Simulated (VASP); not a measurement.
# LaS (F-43m) in VASP: a series of runs

Runs on LaS. Level: PBEsol. Tasks: single point.

Everything below comes from runs of VASP 6.6.1. Logs are shortened: lines on timing, memory, paths and dates and some standing lists are left out, and cuts for length are marked.

## (1) The cell of the first run

The structure is cubic, space group F-43m (No. 216). Conventional cell: a = 6.037 Å, b = 6.037 Å, c = 6.037 Å, α = 90.00°, β = 90.00°, γ = 90.00°. La (site symmetry -43m) has 4 S at 2.61 Å within 3.4 Å. Within 3.4 Å of S (site symmetry -43m) lie 4 La at 2.61 Å.

## (2) Single point, PBEsol

INCAR reads:

```
SYSTEM = LaS
ALGO = Normal ; EDIFF = 1E-6
ENCUT = 500 ; GGA = PS
GGA_COMPAT = .FALSE. ; ISIF = 2
ISMEAR = -1 ; LASPH = .TRUE.
LCHARG = .FALSE. ; LMAXMIX = 6
LREAL = .FALSE. ; LWAVE = .FALSE.
NBANDS = 16 ; NELM = 200
PREC = Accurate ; SIGMA = 0.05
```

KPOINTS reads:

```
k-points
0
G
  7 7 7
  0 0 0
```

POSCAR reads:

```
LaS
1.0
    0.0000000000      3.0183722082      3.0183722082
    3.0183722082      0.0000000000      3.0183722082
    3.0183722082      3.0183722082      0.0000000000
La S
1 1
Direct
    0.0000000000      0.0000000000      0.0000000000
    0.2500000000      0.2500000000      0.2500000000
```

Potentials or basis: VASP PAW PBE potentials, release 64 (La, S).

Started as:

```sh
cat potpaw_PBE.64/La/POTCAR potpaw_PBE.64/S/POTCAR > POTCAR
mpirun -np 1 vasp_std > vasp.out
```

OUTCAR:

```text
SYSTEM = LaS
   EDIFF = 1E-6
   ENCUT = 500
   GGA = PS
   ISIF = 2
   ISMEAR = -1
   LASPH = .TRUE.
   LREAL = .FALSE.
   NELM = 200
   PREC = Accurate

 ion  position               nearest neighbor table
   1  0.000  0.000  0.000-   2 2.61   2 2.61   2 2.61   2 2.61
   2  0.250  0.250  0.250-   1 2.61   1 2.61   1 2.61   1 2.61

  LATTYP: Found a face centered cubic cell.
 ALAT       =     6.0367444164

  Lattice vectors:

 A1 = (   0.0000000000,   3.0183722082,   3.0183722082)
 A2 = (   3.0183722082,   0.0000000000,   3.0183722082)
 A3 = (   3.0183722082,   3.0183722082,   0.0000000000)

Analysis of symmetry for initial positions (statically):
=====================================================================
 Subroutine PRICEL returns:
 Original cell was already a primitive cell.

 Routine SETGRP: Setting up the symmetry group for a
 face centered cubic supercell.

 Subroutine GETGRP returns: Found 24 space group operations
 (whereof 24 operations were pure point group operations)
 out of a pool of 48 trial point group operations.

The static configuration has the point symmetry T_d .

Analysis of symmetry for dynamics (positions and initial velocities):
=====================================================================
 Subroutine PRICEL returns:
 Original cell was already a primitive cell.

 Routine SETGRP: Setting up the symmetry group for a
 face centered cubic supercell.

 Subroutine GETGRP returns: Found 24 space group operations
 (whereof 24 operations were pure point group operations)
 out of a pool of 48 trial point group operations.

The dynamic configuration has the point symmetry T_d .

 Subroutine INISYM returns: Found 24 space group operations
 (whereof 24 operations are pure point group operations),
 and found     1 'primitive' translations

----------------------------------------------------------------------------------------

                                     Primitive cell

  volume of cell :      54.9982

  direct lattice vectors                    reciprocal lattice vectors
     0.000000000  3.018372208  3.018372208    -0.165652201  0.165652201  0.165652201
     3.018372208  0.000000000  3.018372208     0.165652201 -0.165652201  0.165652201
     3.018372208  3.018372208  0.000000000     0.165652201  0.165652201 -0.165652201

  length of vectors
     4.268622913  4.268622913  4.268622913     0.286918029  0.286918029  0.286918029

  position of ions in fractional coordinates (direct lattice)
     0.000000000  0.000000000  0.000000000
     0.250000000  0.250000000  0.250000000

  ion indices of the primitive-cell ions
   primitive index   ion index
                 1           1
                 2           2

----------------------------------------------------------------------------------------

 KPOINTS: k-points

Automatic generation of k-mesh.
 Grid dimensions read from file:
 generate k-points for:    7    7    7

 Generating k-lattice:

  Cartesian coordinates                     Fractional coordinates (reciprocal lattice)
    -0.023664600  0.023664600  0.023664600     0.142857143  0.000000000  0.000000000
     0.023664600 -0.023664600  0.023664600     0.000000000  0.142857143  0.000000000
     0.023664600  0.023664600 -0.023664600     0.000000000  0.000000000  0.142857143

  Length of vectors
     0.040988290  0.040988290  0.040988290

  Shift w.r.t. Gamma in fractional coordinates (k-lattice)
     0.000000000  0.000000000  0.000000000

 Subroutine IBZKPT returns following result:
 ===========================================

 Found     20 irreducible k-points:

 Following reciprocal coordinates:
            Coordinates               Weight
  0.000000  0.000000  0.000000      1.000000
  0.142857  0.000000  0.000000      8.000000
  0.285714  0.000000  0.000000      8.000000
  0.428571  0.000000  0.000000      8.000000
  0.142857  0.142857  0.000000      6.000000
  0.285714  0.142857  0.000000     24.000000
[... 12 lines left out ...]
 -0.428571  0.428571  0.142857     24.000000
 -0.285714  0.428571  0.142857     24.000000
   k-points           NKPTS =     20   k-points in BZ     NKDIM =     20   number of bands    NBANDS=     16
   number of dos      NEDOS =    301   number of ions     NIONS =      2
   total plane-waves  NPLWV =  32768
   dimension x,y,z NGX =    32 NGY =   32 NGZ =   32
   dimension x,y,z NGXF=    64 NGYF=   64 NGZF=   64
   ions per type =               1   1
   NGX,Y,Z   is equivalent  to a cutoff of  12.46, 12.46, 12.46 a.u.
   NGXF,Y,Z  is equivalent  to a cutoff of  24.93, 24.93, 24.93 a.u.
 SYSTEM =  LaS
   PREC   = accura    normal or accurate (medium, high low for compatibility)
   ISTART =      0    job   : 0-new  1-cont  2-samecut
   ICHARG =      2    charge: 1-file 2-atom 10-const
   ISPIN  =      1    spin polarized calculation?
   LNONCOLLINEAR =      F non collinear calculations
   LSORBIT =      F    spin-orbit coupling
   LASPH  =      T    aspherical Exc in radial PAW
   ENCUT  =  500.0 eV  36.75 Ry    6.06 a.u.   7.78  7.78  7.78*2*pi/ulx,y,z
   NELM   =    200;   NELMIN=  2; NELMDL= -5     # of ELM steps
   EDIFF  = 0.1E-05   stopping-criterion for ELM
   LREAL  =      F    real-space projection
   EDIFFG = 0.1E-04   stopping-criterion for IOM
   NSW    =      0    number of steps for IOM
   IBRION =     -1    ionic relax: 0-MD 1-quasi-New 2-CG
   NFREE  =      0    steps in history (QN), initial steepest desc. (CG)
   ISIF   =      2    stress and relaxation
   ISYM   =      2    0-nonsym 1-usesym 2-fastsym
   POTIM  = 0.5000    time-step for ionic-motion
   TEBEG  =    0.0;   TEEND  =   0.0 temperature during run
   PSTRESS=    0.0 pullay stress
   NELECT =      17.0000    total number of electrons
   NUPDOWN=      -1.0000    fix difference up-down
   EMIN   =  10.00;   EMAX   =-10.00  energy-range for DOS
   EFERMI =   0.00;   METHOD = LEGACY
   ISMEAR =    -1;   SIGMA  =   0.05  broadening in eV -4-tet -1-fermi 0-gaus
   EFERMI_NEDOS =   21; number of points for ismear=-14 and -15
   IALGO  =     38    algorithm
   IMIX   =      4    mixing-type and parameters
     AMIX     =   0.40;   BMIX     =  1.00
     AMIX_MAG =   1.60;   BMIX_MAG =  1.00
  volume/ion in A,a.u.               =      27.50       185.57
  Fermi-wavevector in a.u.,A,eV,Ry     =   1.106900  2.091737 16.670230  1.225227
  Thomas-Fermi vector in A             =   2.243407
   LORBIT       =      0    0 simple, 1 ext, 2 COOP (PROOUT), +10 PAW based schemes
   GGA     = PS    functional components
   LHFCALC =     F    Hartree Fock is set to
   AEXX    =    0.0000 exact exchange contribution
   IVDW    =     0    specifies the selected vdW correction
   LEPSILON=     F    determine dielectric tensor
   LRPA    =     F    only Hartree local field effects (RPA)
 non-spin polarized calculation
  energy-cutoff  :      500.00
  volume of cell :       55.00
 maximum number of plane-waves:      1416
   NGX = 15   NGY = 15   NGZ = 15

 number of electron      17.0000000 magnetization

 Free energy of the ion-electron system (eV)
  ---------------------------------------------------
  ext. energy  EPLUGINS =         0.00000000
  ---------------------------------------------------
  free energy    TOTEN  =       -12.49324769 eV

  energy without entropy =      -12.47698137  energy(sigma->0) =      -12.48511453

 E-fermi :   7.7000     XC(G=0):  -9.5931

 val. band max:        7.6660938378   @ k =  -0.2857   0.2857   0.0000
 cond. band min:       7.7559491093   @ k =   0.1429   0.0000   0.0000
 fundamental gap:      0.0898552714
 Fermi energy:         7.6999696050

 k-point     1 :       0.0000    0.0000    0.0000
  band No.  band energies     occupation
      1     -25.1612      2.00000
      2      -8.8824      2.00000
      3      -8.8824      2.00000
      4      -8.8824      2.00000
      5      -6.2310      2.00000
      6       2.6380      2.00000
[... 8 lines left out ...]
     15      10.0479      0.00000
     16      10.0479      0.00000

 k-point     2 :       0.1429    0.0000    0.0000
  band No.  band energies     occupation
      1     -25.1480      2.00000
      2      -9.2259      2.00000
      3      -8.9052      2.00000
      4      -8.9052      2.00000
      5      -5.8853      2.00000
      6       2.6389      2.00000
[... 8 lines left out ...]
     15      10.0504      0.00000
     16      10.1034      0.00000

 k-point     3 :       0.2857    0.0000    0.0000
  band No.  band energies     occupation
      1     -25.1180      2.00000
      2      -9.8025      2.00000
      3      -8.9557      2.00000
      4      -8.9557      2.00000
      5      -5.3395      2.00000
      6       2.9078      2.00000
[... 8 lines left out ...]
     15      10.0561      0.00000
     16      10.2251      0.00000

 k-point     4 :       0.4286    0.0000    0.0000
  band No.  band energies     occupation
      1     -25.0937      2.00000
      2     -10.1673      2.00000
      3      -8.9953      2.00000
      4      -8.9953      2.00000
      5      -5.0374      2.00000
      6       3.1761      2.00000
[... 8 lines left out ...]
     15      10.0607      0.00000
     16      10.3370      0.00000
[... 248 lines left out ...]
 k-point    18 :      -0.4286    0.2857    0.1429
  band No.  band energies     occupation
      1     -25.0784      2.00000
      2     -10.1862      2.00000
      3      -9.2538      2.00000
      4      -9.0797      2.00000
      5      -4.6860      2.00000
      6       2.9729      2.00000
[... 8 lines left out ...]
     15      10.0913      0.00000
     16      10.1440      0.00000

 k-point    19 :      -0.4286    0.4286    0.1429
  band No.  band energies     occupation
      1     -25.0704      2.00000
      2     -10.2542      2.00000
      3      -9.2470      2.00000
      4      -9.1624      2.00000
      5      -4.5697      2.00000
      6       2.5298      2.00000
[... 8 lines left out ...]
     15      10.0773      0.00000
     16      10.1165      0.00000

 k-point    20 :      -0.2857    0.4286    0.1429
  band No.  band energies     occupation
      1     -25.0684      2.00000
      2     -10.2452      2.00000
      3      -9.3210      2.00000
      4      -9.1511      2.00000
      5      -4.5166      2.00000
      6       2.9670      2.00000
[... 8 lines left out ...]
     15      10.0774      0.00000
     16      10.1639      0.00000

------------------------ aborting loop because EDIFF is reached ----------------------------------------

  FORCE on cell =-STRESS in cart. coord.  units (eV):
  Direction    XX          YY          ZZ          XY          YZ          ZX
  --------------------------------------------------------------------------------------
  -------------------------------------------------------------------------------------
  Total        5.1094133      5.1094133      5.1094133      0.0000000      0.0000000     -0.0000000
  in kB      148.8446525    148.8446525    148.8446525      0.0000000      0.0000000     -0.0000000
  external PRESSURE =     148.8446525 kB  Pullay stress =       0.0000000 kB

 VOLUME and BASIS-vectors are now :
 -----------------------------------------------------------------------------
  energy-cutoff  :      500.00
  volume of cell :       55.00
      direct lattice vectors                 reciprocal lattice vectors
     0.000000000  3.018372208  3.018372208    -0.165652201  0.165652201  0.165652201
     3.018372208  0.000000000  3.018372208     0.165652201 -0.165652201  0.165652201
     3.018372208  3.018372208  0.000000000     0.165652201  0.165652201 -0.165652201

 POSITION                                       TOTAL-FORCE (eV/Angst)
 -----------------------------------------------------------------------------------
      0.00000      0.00000      0.00000         0.000000      0.000000      0.000000
      1.50919      1.50919      1.50919        -0.000000     -0.000000     -0.000000
 -----------------------------------------------------------------------------------
    total drift:                               -0.000000     -0.000000     -0.000000

  FREE ENERGIE OF THE ION-ELECTRON SYSTEM (eV)
  ---------------------------------------------------
  free  energy   TOTEN  =       -12.4932476859 eV

  energy  without entropy=      -12.4769813691  energy(sigma->0) =      -12.48511453
```

Wall time 12 s (1 thread of Intel Xeon 6975P-C (Granite Rapids), shared host); peak memory 0.19 GiB.

Results:

```yaml
Free_energy: -12.4932 eV
Pressure: 14.9 GPa
Band_gap_on_the_k_mesh: zero (an odd number of electrons rules out a gap without spin polarisation)
```

Levels at points of the mesh, in eV from the Fermi level:
```csv
k point,band 4,band 5,band 6,band 7,band 8,band 9,band 10,band 11,band 12,band 13
"(0.00, 0.00, 0.00)",-16.58,-13.93,-5.06,-5.06,-5.06,-0.42,1.53,1.53,1.90,1.90
```

Caveat: the cell stands under pressure; the PAW data sets were made with another functional, which shifts forces and pressure a little; spin-orbit coupling is left out, which moves the levels of the heavy elements.

(Continued in part 2 of 2.)
